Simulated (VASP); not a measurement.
Computed with r2SCAN+rVV10, VASP's PBE PAW potentials (set 64) (plane waves; VASP).

A VASP calculation is set up with these files.

**KPOINTS**
```
K-points
0
G
  12 12 1
0 0 0
```

### POSCAR
```
WS2 monolayer
1.0
  3.2379636092   0.0000000000   0.0000000000
 -1.6189818046   2.8041587182   0.0000000000
  0.0000000000   0.0000000000  18.8597179490
W S
1 2
Cartesian
  1.6189834236   0.9347186380   9.4298589745
 -0.0000016190   1.8694400802  10.9925301875
 -0.0000016190   1.8694400802   7.8671877615
```

**INCAR**
```
! general
SYSTEM  =WS2 monolayer
PREC    =Accurate
ENCUT   =400
LREAL   =F
LASPH   =T

! electronic loop
EDIFF   =1E-6
NELM    =100
ALGO    =Normal
LMAXMIX =6
LMIXTAU =T

! smearing
ISMEAR  =0
SIGMA   =0.05

! functional
METAGGA =R2SCAN
LUSE_VDW=T
BPARAM  =11.95
CPARAM  =0.0093

! ions
IBRION  =2
NSW     =30
ISIF    =2
EDIFFG  =-0.02

! output
LWAVE   =F
LCHARG  =F
```

POTCAR, in this order: W_sv S (PBE.64 set). Program: vasp_std.

Output of the run:

OSZICAR:
```
       N       E                     dE             d eps       ncg     rms          rms(c)
DAV:   1     0.116984593064E+03    0.11698E+03   -0.12805E+04   798   0.103E+03
DAV:   2    -0.639497218621E+02   -0.18093E+03   -0.17896E+03   865   0.261E+02
DAV:   3    -0.767898328318E+02   -0.12840E+02   -0.12808E+02   895   0.713E+01
DAV:   4    -0.769806739367E+02   -0.19084E+00   -0.19051E+00   898   0.985E+00
DAV:   5    -0.769855384469E+02   -0.48645E-02   -0.48614E-02   882   0.152E+00    0.265E+01
DAV:   6    -0.738098233207E+02    0.31757E+01   -0.75483E+00   793   0.243E+01    0.107E+01
DAV:   7    -0.714132092031E+02    0.23966E+01   -0.19067E+00   819   0.855E+00    0.362E+00
DAV:   8    -0.719213647983E+02   -0.50816E+00   -0.54701E-01   768   0.585E+00    0.202E+00
DAV:   9    -0.708292292836E+02    0.10921E+01   -0.66354E-02   694   0.244E+00    0.857E-01
DAV:  10    -0.703203732009E+02    0.50886E+00   -0.40776E-02   675   0.200E+00    0.230E-01
DAV:  11    -0.698470325906E+02    0.47334E+00   -0.41743E-02   651   0.176E+00    0.198E-01
DAV:  12    -0.696795223608E+02    0.16751E+00   -0.80311E-03   691   0.831E-01    0.803E-02
DAV:  13    -0.696043913883E+02    0.75131E-01   -0.41019E-03   659   0.625E-01    0.750E-02
DAV:  14    -0.693684324141E+02    0.23596E+00   -0.12110E-01   737   0.285E+00    0.121E-01
DAV:  15    -0.693753829221E+02   -0.69505E-02   -0.20051E-03   830   0.353E-01    0.130E-01
DAV:  16    -0.693755720042E+02   -0.18908E-03   -0.17627E-04   734   0.122E-01    0.127E-01
DAV:  17    -0.693605815513E+02    0.14990E-01   -0.11797E-02   646   0.952E-01    0.135E-01
DAV:  18    -0.693307608143E+02    0.29821E-01   -0.41290E-02   811   0.144E+00    0.178E-01
DAV:  19    -0.693473730718E+02   -0.16612E-01   -0.10884E-02   646   0.744E-01    0.162E-01
DAV:  20    -0.693441579588E+02    0.32151E-02   -0.11818E-03   651   0.335E-01    0.160E-01
DAV:  21    -0.693425559451E+02    0.16020E-02   -0.30957E-04   676   0.185E-01    0.163E-01
DAV:  22    -0.693422961369E+02    0.25981E-03   -0.35754E-04   646   0.169E-01    0.165E-01
DAV:  23    -0.693382228328E+02    0.40733E-02   -0.17013E-03   654   0.275E-01    0.170E-01
DAV:  24    -0.693336348676E+02    0.45880E-02   -0.90252E-04   687   0.228E-01    0.181E-01
DAV:  25    -0.693415895614E+02   -0.79547E-02   -0.64775E-03   646   0.651E-01    0.205E-01
DAV:  26    -0.693403531338E+02    0.12364E-02   -0.12616E-03   646   0.316E-01    0.204E-01
DAV:  27    -0.693402896071E+02    0.63527E-04   -0.84001E-05   775   0.100E-01    0.207E-01
DAV:  28    -0.693385559931E+02    0.17336E-02   -0.10274E-03   646   0.313E-01    0.209E-01
DAV:  29    -0.693401964432E+02   -0.16405E-02   -0.13342E-03   646   0.366E-01    0.211E-01
DAV:  30    -0.693338242356E+02    0.63722E-02   -0.38998E-03   800   0.485E-01    0.190E-01
DAV:  31    -0.693345815594E+02   -0.75732E-03   -0.19672E-04   843   0.100E-01    0.165E-01
DAV:  32    -0.693357739195E+02   -0.11924E-02   -0.30182E-04   648   0.115E-01    0.139E-01
DAV:  33    -0.693314609223E+02    0.43130E-02   -0.34047E-04   733   0.158E-01    0.120E-01
DAV:  34    -0.693360815669E+02   -0.46206E-02   -0.73868E-04   646   0.183E-01    0.699E-02
DAV:  35    -0.693375680182E+02   -0.14865E-02   -0.12750E-04   664   0.915E-02    0.585E-02
DAV:  36    -0.693385514333E+02   -0.98342E-03   -0.11987E-04   687   0.787E-02    0.408E-02
DAV:  37    -0.693398722293E+02   -0.13208E-02   -0.10941E-04   678   0.802E-02    0.330E-02
DAV:  38    -0.693404280125E+02   -0.55578E-03   -0.65587E-05   732   0.592E-02    0.253E-02
DAV:  39    -0.693413888498E+02   -0.96084E-03   -0.15852E-04   646   0.916E-02    0.157E-02
DAV:  40    -0.693416566594E+02   -0.26781E-03   -0.36317E-05   805   0.443E-02    0.135E-02
DAV:  41    -0.693417113039E+02   -0.54644E-04   -0.12179E-05   655   0.366E-02    0.993E-03
DAV:  42    -0.693419456944E+02   -0.23439E-03   -0.50789E-05   753   0.526E-02    0.570E-03
DAV:  43    -0.693420404772E+02   -0.94783E-04   -0.47283E-05   664   0.517E-02    0.357E-03
DAV:  44    -0.693420390337E+02    0.14435E-05   -0.12559E-05   823   0.291E-02    0.213E-03
DAV:  45    -0.693420334571E+02    0.55766E-05   -0.19025E-05   727   0.341E-02    0.145E-03
DAV:  46    -0.693420176783E+02    0.15779E-04   -0.35844E-05   646   0.503E-02    0.139E-03
DAV:  47    -0.693420243502E+02   -0.66719E-05   -0.25304E-06   500   0.160E-02    0.152E-03
DAV:  48    -0.693420253484E+02   -0.99816E-06   -0.28314E-06   533   0.167E-02
   1 F= -.69342025E+02 E0= -.69342025E+02  d E =-.693420E+02
       N       E                     dE             d eps       ncg     rms          rms(c)
DAV:   1    -0.693444248017E+02   -0.24005E-02   -0.94667E-01   646   0.484E+00    0.834E-01
DAV:   2    -0.693459134096E+02   -0.14886E-02   -0.41836E-02   795   0.123E+00    0.375E-01
DAV:   3    -0.693494136446E+02   -0.35002E-02   -0.69097E-03   646   0.674E-01    0.217E-01
DAV:   4    -0.693532832133E+02   -0.38696E-02   -0.33954E-03   646   0.453E-01    0.667E-02
DAV:   5    -0.693503184607E+02    0.29648E-02   -0.31499E-03   730   0.481E-01    0.216E-02
DAV:   6    -0.693509200985E+02   -0.60164E-03   -0.10456E-03   646   0.309E-01    0.138E-02
DAV:   7    -0.693506421921E+02    0.27791E-03   -0.60142E-04   646   0.250E-01    0.667E-03
DAV:   8    -0.693504062751E+02    0.23592E-03   -0.26604E-04   646   0.162E-01    0.260E-03
DAV:   9    -0.693506607822E+02   -0.25451E-03   -0.11133E-04   646   0.100E-01    0.129E-03
DAV:  10    -0.693506489036E+02    0.11879E-04   -0.20661E-05   646   0.457E-02    0.867E-04
DAV:  11    -0.693507095088E+02   -0.60605E-04   -0.23958E-05   646   0.492E-02    0.676E-04
DAV:  12    -0.693508512579E+02   -0.14175E-03   -0.91324E-05   646   0.806E-02    0.847E-04
DAV:  13    -0.693508720719E+02   -0.20814E-04   -0.58862E-06   813   0.254E-02    0.826E-04
DAV:  14    -0.693508931349E+02   -0.21063E-04   -0.70048E-06   646   0.229E-02    0.387E-04
DAV:  15    -0.693509003248E+02   -0.71899E-05   -0.10242E-06   651   0.111E-02    0.456E-04
DAV:  16    -0.693509049740E+02   -0.46492E-05   -0.80560E-07   565   0.884E-03    0.115E-04
DAV:  17    -0.693509056154E+02   -0.64147E-06   -0.48073E-07   487   0.763E-03
   2 F= -.69350906E+02 E0= -.69350906E+02  d E =-.888027E-02
```

OUTCAR:
```
------------------------ aborting loop because EDIFF is reached ----------------------------------------
  FORCE on cell =-STRESS in cart. coord.  units (eV):
  Direction    XX          YY          ZZ          XY          YZ          ZX
  --------------------------------------------------------------------------------------
  Total       -2.1030405     -2.1030405     -0.0827546      0.0000000      0.0000000      0.0000000
  in kB      -19.6765285    -19.6765281     -0.7742713      0.0000000      0.0000000      0.0000000
  external PRESSURE =     -13.3757760 kB  Pullay stress =       0.0000000 kB
  volume of cell :      171.24
      direct lattice vectors                 reciprocal lattice vectors
     3.237963609  0.000000000  0.000000000     0.308836084  0.178306598  0.000000000
    -1.618981805  2.804158718  0.000000000     0.000000000  0.356613195  0.000000000
     0.000000000  0.000000000 18.859717949     0.000000000  0.000000000  0.053023062
 POSITION                                       TOTAL-FORCE (eV/Angst)
 -----------------------------------------------------------------------------------
      1.61898      0.93472      9.42986        -0.000000      0.000000      0.000000
     -0.00000      1.86944     10.97228         0.000000     -0.000000     -0.014118
     -0.00000      1.86944      7.88744         0.000000     -0.000000      0.014118
 -----------------------------------------------------------------------------------
    total drift:                               -0.000202      0.000117      0.000000
  FREE ENERGIE OF THE ION-ELECTRON SYSTEM (eV)
  ---------------------------------------------------
  free  energy   TOTEN  =       -69.3509056154 eV

  energy  without entropy=      -69.3509056154  energy(sigma->0) =      -69.35090562

 reached required accuracy - stopping structural energy minimisation
```
(Selected blocks of OUTCAR.)

File CONTCAR:
```
WS2 monolayer
   1.00000000000000
     3.2379636091999999    0.0000000000000000    0.0000000000000000
    -1.6189818046000000    2.8041587182000001    0.0000000000000000
     0.0000000000000000    0.0000000000000000   18.8597179490000002
  W               S
     1     2
Direct
     0.6666669999999968    0.3333330000000032    0.5000000000000000
     0.3333330000000032    0.6666669999999968    0.5817837942965917
     0.3333330000000032    0.6666669999999968    0.4182162057034083
```

OUTCAR:
```
 val. band max:       -1.8398277381   @ k =   0.0000   0.0000   0.0000

 cond. band min:      -0.3760242054   @ k =   0.3333   0.3333   0.0000


 Fermi energy:        -1.5510308958

 k-point     1 :       0.0000    0.0000    0.0000
  band No.  band energies     occupation
      1     -78.0705      2.00000
      2     -41.6153      2.00000
      3     -41.5209      2.00000
      4     -41.5209      2.00000
      5     -17.3661      2.00000
      6     -15.6125      2.00000
      7      -8.4812      2.00000
      8      -5.2044      2.00000
      9      -5.2044      2.00000
     10      -4.0556      2.00000
     11      -3.9432      2.00000
     12      -3.9431      2.00000
     13      -1.8398      2.00000
     14       0.9072      0.00000
     15       0.9073      0.00000
     16       1.1237      0.00000
     17       1.1238      0.00000

 k-point     2 :       0.0833    0.0000    0.0000
  band No.  band energies     occupation
      1     -78.0695      2.00000
      2     -41.6116      2.00000
      3     -41.5412      2.00000
      4     -41.5256      2.00000
      5     -17.2549      2.00000
      6     -15.5751      2.00000
      7      -8.3499      2.00000
      8      -5.4883      2.00000
      9      -5.0969      2.00000
     10      -4.6163      2.00000
     11      -4.1147      2.00000
     12      -3.5683      2.00000
     13      -1.9286      2.00000
     14       0.8340      0.00000
     15       0.8978      0.00000
     16       1.0204      0.00000
     17       1.1213      0.00000

 k-point     3 :       0.1667    0.0000    0.0000
  band No.  band energies     occupation
      1     -78.0668      2.00000
      2     -41.6014      2.00000
      3     -41.5965      2.00000
      4     -41.5385      2.00000
      5     -16.9391      2.00000
      6     -15.4694      2.00000
      7      -7.9972      2.00000
      8      -6.1496      2.00000
      9      -5.2952      2.00000
     10      -4.7994      2.00000
     11      -4.5196      2.00000
...
```

The cell holds a wide vacuum, so values per volume refer to the whole cell. Unless said otherwise, spin-orbit coupling is left out, though it shifts the bands of the heavy elements here.

The cell is a sheet with vacuum, built from a generated structure. It is stretched by 2% along both in-plane directions and held at that size while the atoms relax, so the stress and band edges are those of the strained sheet.
